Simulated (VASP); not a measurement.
From VASP inputs to the unnamed code: SrZrO$_{3}$ (strained cubic perovskite)

INCAR

```
ISMEAR = 0
ENCUT = 520
LCHARG = .FALSE.
SIGMA = 0.01
LWAVE = .FALSE.
METAGGA = R2SCAN
NSW = 0
IBRION = -1
ALGO = Normal
NELM = 120
ISIF = 2
EDIFF = 1E-7
PREC = Accurate
LASPH = .TRUE.
LREAL = .FALSE.
NBANDS = 28
```

KPOINTS

```
KPOINTS created by Atomic Simulation Environment
0
Gamma
6 6 6
0 0 0
```

KPOINTS_OPT

```
special points
4
Reciprocal
0.0000000000 0.0000000000 0.0000000000 1
0.0000000000 0.5000000000 0.0000000000 1
0.5000000000 0.5000000000 0.0000000000 1
0.5000000000 0.5000000000 0.5000000000 1
```

POSCAR

```
Sr Zr O
 1.0000000000000000
     4.0232375669999998    0.0000000000000000    0.0000000000000000
     0.0000000000000000    4.0232375669999998    0.0000000000000000
     0.0000000000000000    0.0000000000000000    4.2098826088000001
 Sr  Zr  O
   1   1   3
Cartesian
  0.0000000000000000  0.0000000000000000  0.0000000000000000
  2.0116187834999995  2.0116187834999995  2.1049413043999992
  2.0116187834999995  2.0116187834999995  0.0000000000000000
  2.0116187834999995  0.0000000000000000  2.1049413043999992
  0.0000000000000000  2.0116187834999995  2.1049413043999992
```

VASP ran with the recommended PBE PAW datasets (40 valence electrons in the cell).

Problem. Translate these files to an unnamed-code input.

Solution. 

```yaml
crystal:
  lattice:
    - [4.023237567, 0.0, 0.0]
    - [0.0, 4.023237567, 0.0]
    - [0.0, 0.0, 4.2098826088]
  atoms:
    - { symbol: Sr, position: [0.0, 0.0, 0.0] }
    - { symbol: Zr, position: [0.5, 0.5, 0.5] }
    - { symbol: O, position: [0.5, 0.5, 0.0] }
    - { symbol: O, position: [0.5, 0.0, 0.5] }
    - { symbol: O, position: [0.0, 0.5, 0.5] }
kpoints:
  mp_grid: { grid: [6, 6, 6] }
  band_path:
    path: [[0.0, 0.0, 0.0], [0.0, 0.5, 0.0], [0.5, 0.5, 0.0], [0.5, 0.5, 0.5]]
    npoints: 1
hamiltonian:
  xc: r2scan
scf:
  occupations: { method: fixed }
  n_extra_bands: 5
output:
  forces: true
  stress: true
  eigenvalues: true
  write_density: true
  write_potential: true
  elf: true
  volumetric_format: npy
```

Other inputs would serve too.

```json
{"": "gap between bands v and c", "VASP": "3.87 eV", "unnamed code": "3.90 eV"}
{"": "least direct gap", "VASP": "4.11 eV", "unnamed code": "4.13 eV"}
{"": "pressure", "VASP": "9.5 GPa", "unnamed code": "9.1 GPa"}
```

Datasets and cutoffs are each program's own. VASP's cell holds 40 valence electrons and the unnamed code's 40. The unnamed code's stress includes a Pulay correction; VASP's doesn't.

Timing: the r2SCAN single point behind this (5 atoms in its input) took 3.2 min of wall time on one MPI rank of Intel Xeon Platinum 8488C. Launch command: `mpirun -np 1 vasp_std`. The host was shared with other jobs, which can slow a run.
